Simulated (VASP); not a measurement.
Computed with PBE GGA, VASP's PBE PAW potentials (set 64) (plane waves; VASP 6.6.1).

VASP ran on this input.

**INCAR**
```
GGA=PE   # PBE
ICHARG=11
ENCUT=400   # plane-wave cut-off (eV)
LMAXMIX=4
NELM=100   # most electronic steps
LCHARG=.False.
LWAVE=.False.
EDIFF=1E-6   # SCF stop (eV)
PREC=Accurate
ISMEAR=0   # Gaussian
SIGMA=0.05   # width (eV)
SYSTEM=NbP
LASPH=.True.   # aspherical one-centre terms
ALGO=Normal
LREAL=.False.   # projection in real space or not
```

POSCAR:
```
NbP
1
   -1.6712272863     1.6712272863     5.7145670619
    1.6712272863    -1.6712272863     5.7145670619
    1.6712272863     1.6712272863    -5.7145670619
Nb P
2 2
Direct
  0.7493039149   0.7493039149   0.0000000000
  0.4993039149   0.9993039149   0.5000000000
  0.1666960851   0.1666960851   0.0000000000
  0.9166960851   0.4166960851   0.5000000000
```

### KPOINTS
```
k-points along high-symmetry lines
10
Line-mode
Reciprocal
  0.000000   0.000000   0.000000 ! GAMMA
  0.000000   0.000000   0.500000 ! X

  0.000000   0.000000   0.500000 ! X
  0.250000   0.250000   0.250000 ! P

  0.250000   0.250000   0.250000 ! P
  0.000000   0.500000   0.000000 ! N

  0.000000   0.500000   0.000000 ! N
  0.000000   0.000000   0.000000 ! GAMMA

  0.000000   0.000000   0.000000 ! GAMMA
  0.500000   0.500000  -0.500000 ! M

  0.500000   0.500000  -0.500000 ! M
  0.271812   0.728188  -0.271812 ! S

 -0.271812   0.271812   0.271812 ! S_0
  0.000000   0.000000   0.000000 ! GAMMA

  0.000000   0.000000   0.500000 ! X
 -0.043624   0.043624   0.500000 ! R

  0.500000   0.500000  -0.043624 ! G
  0.500000   0.500000  -0.500000 ! M
```

POTCAR, in this order: Nb_sv P (PBE.64 set). Program: vasp_std. Read from the step before: CHGCAR.

What VASP printed:

### OSZICAR
```
       N       E                     dE             d eps       ncg     rms          rms(c)
DAV:   1     0.300267911295E+03    0.30027E+03   -0.17580E+04  4056   0.135E+03
DAV:   2    -0.711250219855E+01   -0.30738E+03   -0.30231E+03  4732   0.498E+02
DAV:   3    -0.332566300525E+02   -0.26144E+02   -0.25766E+02  7370   0.102E+02
DAV:   4    -0.345957375564E+02   -0.13391E+01   -0.13339E+01  5770   0.215E+01
DAV:   5    -0.346614980055E+02   -0.65760E-01   -0.65714E-01  6770   0.474E+00
DAV:   6    -0.346637944450E+02   -0.22964E-02   -0.22955E-02  5734   0.736E-01
DAV:   7    -0.346639266301E+02   -0.13219E-03   -0.13216E-03  6792   0.161E-01
DAV:   8    -0.346639363463E+02   -0.97163E-05   -0.97144E-05  5630   0.312E-02
DAV:   9    -0.346639369152E+02   -0.56884E-06   -0.56857E-06  3858   0.782E-03
   1 F= -.34663937E+02 E0= -.34663619E+02  d E =-.635943E-03
```

### OUTCAR
```
 val. band max:       10.6732537970   @ k =  -0.2416   0.2416   0.2416

 cond. band min:      10.7507308982   @ k =   0.0000   0.5000   0.0000



 k-point     1 :       0.0000    0.0000    0.0000
  band No.  band energies     occupation
      1     -44.2448      2.00000
      2     -44.2060      2.00000
      3     -20.5192      2.00000
      4     -20.3142      2.00000
      5     -20.3142      2.00000
      6     -20.1699      2.00000
      7     -20.1699      2.00000
      8     -20.1235      2.00000
      9      -2.0794      2.00000
     10       0.3550      2.00000
     11       4.4921      2.00000
     12       7.6379      2.00000
     13       8.4371      2.00000
     14       8.4371      2.00000
     15       8.5309      2.00000
     16       8.9644      2.00000
     17       9.3201      2.00000
     18       9.3201      2.00000
     19      11.5059      0.00000
     20      12.2859      0.00000
     21      13.3847      0.00000
     22      13.9082      0.00000

 k-point     2 :       0.0000    0.0000    0.0556
  band No.  band energies     occupation
      1     -44.2435      2.00000
      2     -44.2052      2.00000
      3     -20.5148      2.00000
      4     -20.3230      2.00000
      5     -20.3208      2.00000
      6     -20.1792      2.00000
      7     -20.1764      2.00000
      8     -20.1223      2.00000
      9      -1.9947      2.00000
     10       0.3833      2.00000
     11       4.5347      2.00000
     12       7.5007      2.00000
     13       8.3653      2.00000
     14       8.4587      2.00000
     15       8.4757      2.00000
     16       8.8395      2.00000
     17       9.3119      2.00000
     18       9.4140      2.00000
     19      11.3689      0.00000
     20      12.0834      0.00000
     21      13.3491      0.00000
     22      13.6102      0.00000

 k-point     3 :       0.0000    0.0000    0.1111
  band No.  band energies     occupation
      1     -44.2395      2.00000
      2     -44.2031      2.00000
...
```

The density is held fixed in this step, so its total energy and stress have no physical meaning. The band edges that VASP prints cover only the k-points of this path and are no sign of a real gap: NbP in this structure is a semimetal. Spin–orbit coupling is left out.

The structure was generated: NbP was put into the NbAs type (I4_1md), which is also its known structure. It was relaxed first, which changed the volume by +12 %.
